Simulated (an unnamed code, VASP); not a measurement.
## CsW3: VASP beside the unnamed code

```
Cs W
1.0
    -2.92740    2.92740    2.92740
     2.92740   -2.92740    2.92740
     2.92740    2.92740   -2.92740
Cs W
1 3
Direct
  0.00000 0.00000 0.00000
  0.00000 0.50000 0.50000
  0.50000 0.00000 0.50000
  0.50000 0.50000 0.00000
```

Alike in both runs: task relaxation of cell and atoms; functional PBE; k mesh 4 × 4 × 4; occupations gaussian, width 0.1 eV; no spin polarisation.

```csv
,VASP,unnamed code
version,VASP 6.6.1,unnamed code
potentials or method,"VASP PAW PBE potentials, release 64 (Cs_sv, W_sv)","scalar-relativistic, plane waves, PAW"
plane-wave cutoff (eV),600,420
valence electrons in the cell,51,51
```

The unnamed code gave:

```
gap on the k mesh at the Fermi level, each at its own relaxed structure (eV) : none
relaxed volume (Å³/atom)                                                     : 20.84
relaxed cell length with the largest relative difference (Å)                 : 4.766
energy change over the relaxation (meV/atom)                                 : -242
```

Q: Which values does VASP return?

A: gap on the k mesh at the Fermi level, each at its own relaxed structure (eV): none; relaxed volume (Å³/atom): 21.19; relaxed cell length with the largest relative difference (Å): 4.793; energy change over the relaxation (meV/atom): -208.

A gap of «none» marks a metal or a gap that the smearing closes.

Caveats: the k mesh is coarse (spacing up to 0.38 Å⁻¹), so the values aren't converged; the volume moved by over 15 % (VASP). Spin-orbit coupling is left out, which matters for the levels of Cs, W.

How long it took:

|  | VASP | unnamed code |
| --- | --- | --- |
| wall time | not given | 7.2 s |
| run on | 1 core | 1 thread |
| processor | Intel Xeon 6975P-C (Granite Rapids) | Arm Neoverse V2 |
| launch command | `mpirun -np 1 vasp_std > vasp.out` | `dft run input.yaml --threads 1 --pin off --max-ram 2048MiB --backend cpu --events-out ev --progress --plain --runs-dir out` |

Each time is that of a single run on a host shared with other jobs, which can slow it. The unnamed code's time covers its whole relaxation, of 5 steps. The unnamed code was a development build. These times show the scale of the cost.
